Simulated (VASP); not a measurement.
Consider the following.

```
CELL_PARAMETERS angstrom
      4.74200     0.00000     0.00000
      3.16134     3.53448     0.00000
      0.00000     0.00000    25.51354
ATOMIC_POSITIONS crystal
  Ir 0.35053 0.35053 0.31985
  Ir 0.65203 0.65203 0.34937
  Ir 0.95423 0.95423 0.37803
  Ir 0.24580 0.24580 0.41634
  Ir 0.54645 0.54645 0.44983
  Ir 0.85037 0.85037 0.48253
  Ir 0.14963 0.14963 0.51747
  Ir 0.45355 0.45355 0.55017
  Ir 0.75420 0.75420 0.58366
  Ir 0.04577 0.04577 0.62197
  Ir 0.34797 0.34797 0.65063
  Ir 0.64947 0.64947 0.68015
```

These are PBE GGA, VASP's PBE PAW potentials (set 64) (plane waves; VASP) values and carry that method's errors. Run with PREC = Normal, 400 eV cut-off, 8×8×1 Γ-centred mesh, first-order Methfessel-Paxton smearing of 0.10 eV, potentials Ir.

Unless said otherwise, spin-orbit coupling is left out, though it shifts the bands of the heavy elements here.

Task: Estimate the energy per atom (σ→0), band gap (on the k-mesh) with the smallest direct gap where there is one.

Result: 
```
Quantity                                                    Result
------------------------  ----------------------------------------
band gap (on the k-mesh)  none (metal, semimetal or under 0.01 eV)
energy per atom (σ→0)                       -802.8 kJ/mol of atoms
```

The cell is a thin slab with vacuum, built from Ir (fcc): (210) face.
